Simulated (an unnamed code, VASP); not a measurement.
# WS2 in two plane-wave programs, part 2 of 2

Wanted: the spread between two codes on one cell, functional and k mesh. Of the first pair: The structure shown is the start of the unnamed-code relaxation below; VASP solves that cell, so the two are compared at the walk's first step.

VASP 6.6.1 and the unnamed code.

So far. Step 3 (VASP: single point, PBEsol, start cell, pair 1): The run ends at a pressure of -0.21 GPa, with forces up to 0.14 eV/Å. Step 6 (VASP: single point, PBEsol, relaxed cell, pair 2): The run ends at a pressure of -0.09 GPa, with forces up to 0.022 eV/Å.

## Step 8: unnamed code: relaxation, PBEsol

Level of this step: the unnamed code beside VASP: Kohn-Sham DFT, plane waves, PBEsol (unnamed code).

This run makes the geometry at which the two programs are then compared.

The structure compared here is the end of the unnamed-code relaxation.

input.yaml

```yaml
crystal:
  lattice:
    - [3.145972506, 0.0, 0.0]
    - [-1.572986253, 2.7244921098, 0.0]
    - [0.0, 0.0, 30.0]
  atoms:
    - { symbol: W, position: [0.3333333333, 0.6666666667, 0.3333333333] }
    - { symbol: S, position: [0.6666666667, 0.3333333333, 0.3855624159] }
    - { symbol: S, position: [0.6666666667, 0.3333333333, 0.2811042508] }
  periodic: [true, true, false]
kpoints:
  mp_grid: { grid: [12, 12, 1] }
hamiltonian:
  xc: pbesol
  pseudopotentials: { kind: paw, paw: { folder: soft_1 }, xc_functional: pbe }
scf:
  occupations: { method: fixed }
output:
  forces: true
  stress: true
  eigenvalues: true
  write_density: true
  write_potential: true
  elf: true
  volumetric_format: npy
relax:
  adjacent_minimum: "off"
  f_tol: 0.001
  max_steps: 60
  cell: { stress_2d_tol: 0.002 }
```

The run is started by

```bash
$ dft run input.yaml --threads 4 --pin off --max-ram 16384MiB --backend cpu --events-out ev --progress --plain --runs-dir out
```

Numbers of over 12 decimals in the logs are rounded to 6 here.

What it wrote:

```text
[...]
Crystal: 3 atoms, lattice volume = 257.135 Å³
Basis set: ecut = 420 eV, 4961 PW (Γ), exchange–correlation on 48×48×432 points (8 copies of the dense FFT grid, shifted against one another)
Bands: 17, of which v1, the nominal top of the filled ones, is band 13 counted from 1 (12 counted from 0)
Symmetry: 12 space group operations
[...]
--- Relaxed structure (3 steps of the walk, 3 accepted, 1 SCFs on fresh bases) ---
[...]
cell:  # Å, volume = 257.1148 Å³
    - [3.145847, 0.0, 0]
    - [-1.572923, 2.724383, 0]
    - [0, 0, 30.0]
  atoms:
    - { symbol: W, position: [0.333333, 0.666667, 0.333333] }
    - { symbol: S, position: [0.666667, 0.333333, 0.385562] }
    - { symbol: S, position: [0.666667, 0.333333, 0.281105] }
[key lines of the parts left out:]
SCF converged after 11 iterations
Free energy (F): -12030.069990 eV
Fermi energy:    -5.738568 eV
P = ½ c Tr σ = 0.0000 N/m
```

Run time: 12 s. Hardware: 4 threads of Arm Neoverse V2, shared host; peak memory 0.53 GiB.

## Step 9: VASP: single point, PBEsol, relaxed cell, pair 3

The same cell, functional and mesh now go to VASP, with its own data sets.

INCAR

```
SYSTEM = WS2
PREC = Accurate
ENCUT = 520
EDIFF = 1E-06
NELM = 120
ISMEAR = 0
SIGMA = 0.01
LREAL = .FALSE.
ALGO = Normal
GGA = PS
NBANDS = 15
LASPH = .TRUE.
LORBIT = 11
LWAVE = .FALSE.
LCHARG = .FALSE.
ISIF = 2
LDIPOL = .TRUE.
IDIPOL = 3
DIPOL = 0.5 0.5 0.333
LVHAR = .TRUE.
GGA_COMPAT = .FALSE.
EFERMI = MIDGAP
NELMDL = -8
KPAR = 2
```

POSCAR

```
WS2
1.0
    3.1458467052      0.0000000000      0.0000000000
   -1.5729233526      2.7243831631      0.0000000000
    0.0000000000      0.0000000000     30.0000000000
W S
1 2
Direct
    0.3333333333      0.6666666667      0.3333333333
    0.6666666667      0.3333333333      0.3855621539
    0.6666666667      0.3333333333      0.2811045128
```

KPOINTS

```
Automatic mesh
0
Gamma
12 12 1
0 0 0
```

PAW data sets: W and S (PBE family, release 64).

The run is started by

```bash
$ mpirun -np 2 vasp_std
```

What it wrote:

```text
[... set-up lines as in an earlier step ...]
 entering main loop
       N       E                     dE             d eps       ncg     rms          rms(c)
DAV:   1     0.140987010187E+03    0.14099E+03   -0.58068E+03   570   0.855E+02
DAV:   2    -0.818548192426E+01   -0.14917E+03   -0.13719E+03  1003   0.163E+02
DAV:   3    -0.262778422359E+02   -0.18092E+02   -0.17937E+02   801   0.723E+01
DAV:   4    -0.266477486704E+02   -0.36991E+00   -0.36809E+00   789   0.128E+01
[...]
DAV:  24    -0.253084956190E+02   -0.32797E-05   -0.10437E-07   614   0.895E-04    0.207E-04
DAV:  25    -0.253084976301E+02   -0.20111E-05   -0.41743E-08   565   0.546E-04    0.773E-05
DAV:  26    -0.253084983913E+02   -0.76127E-06   -0.15264E-08   600   0.345E-04
   1 F= -.25308498E+02 E0= -.25308498E+02  d E =0.000000E+00
```

Hardware: 2 MPI ranks of Intel Xeon 6975P-C (Granite Rapids), shared host.

Parts of OUTCAR (step 9):

```text
  Total       -0.1578407     -0.1578407     -0.0919747     -0.0000000      0.0000000      0.0000000
  in kB       -0.9835637     -0.9835637     -0.5731285     -0.0000000      0.0000000      0.0000000
  external PRESSURE =      -0.8467520 kB  Pullay stress =       0.0000000 kB

 POSITION                                       TOTAL-FORCE (eV/Angst)
 -----------------------------------------------------------------------------------
     -0.00000      1.81626     10.00000         0.000000     -0.000000     -0.000000
      1.57292      0.90813     11.56686         0.000000      0.000000     -0.021283
      1.57292      0.90813      8.43314        -0.000000      0.000000      0.021283
 -----------------------------------------------------------------------------------
    total drift:                               -0.000000      0.000000      0.000001

  FREE ENERGIE OF THE ION-ELECTRON SYSTEM (eV)
  ---------------------------------------------------
  free  energy   TOTEN  =       -25.3084983913 eV

  energy  without entropy=      -25.3084983913  energy(sigma->0) =      -25.30849839

[... 1 part as in an earlier step ...]

[... 2 further parts left out ...]
[key lines of the parts left out:]
E-fermi :  -2.3936
```

The run ends at a pressure of -0.08 GPa, with forces up to 0.021 eV/Å.

## Step 10: Differences

What differs besides the data sets and the points named for the pairs above, as far as they apply: fixed occupations in the unnamed code, narrow Gaussian smearing in VASP; the data sets hold 26 valence electrons in the unnamed code (on its PAW soft_1 files) and 18 in VASP; the cutoff is 420 eV in the unnamed code and 520 eV in VASP. Total energies have different zeros and are not compared.

The two programs side by side:

```
              quantity  unnamed  VASP  difference
gap on the k mesh (eV)   1.937  1.934      +0.003
```

The largest component of a force difference here is 21 meV/Å. A gap on the mesh is an upper bound, since the band edges may lie between its points; neither run holds spin-orbit coupling, which can move the band edges of a compound of W. Where the cell holds vacuum, a pressure given here is an average over it and none of the material.

## Step 11: Summary of results

```yaml
r_m_s_force_difference_single_point_pbesol_start_cell_pair_1: 10 meV/Å
difference_in_gap_on_the_k_mesh_single_point_pbesol_relaxed_cell_pair_2: 0.0031 eV
r_m_s_force_difference_single_point_pbesol_relaxed_cell_pair_2: 10 meV/Å
difference_in_gap_on_the_k_mesh_single_point_pbesol_relaxed_cell_pair_3: 0.0030 eV
r_m_s_force_difference_single_point_pbesol_relaxed_cell_pair_3: 10 meV/Å
```

In words: The r.m.s. force difference is 10 meV/Å (single point, PBEsol, start cell, pair 1), within the 12 meV/Å picked in this series as the mark of a large difference. The data sets hold unlike numbers of valence electrons (26 in the unnamed code and 18 in VASP), so part of the differences may come from the potentials. Such differences can come from data sets, numerical settings and the points named under the comparisons, not from the functional's error against experiment.

[Lines on the potential files, build, host, timing and source positions are cut from VASP's logs without a mark.]

[Logs are printed without paths, hosts, clocks, repeated set-up lines and the standing remarks that a program may print on its own settings, such as how far it seeks lower states.]

[Hosts, paths, dates, database ids (printed as entryN), source tags and the programs' standing remarks are cut or masked in the printed files.]

[VASP runs that did not converge can be left out without a line of their own.]
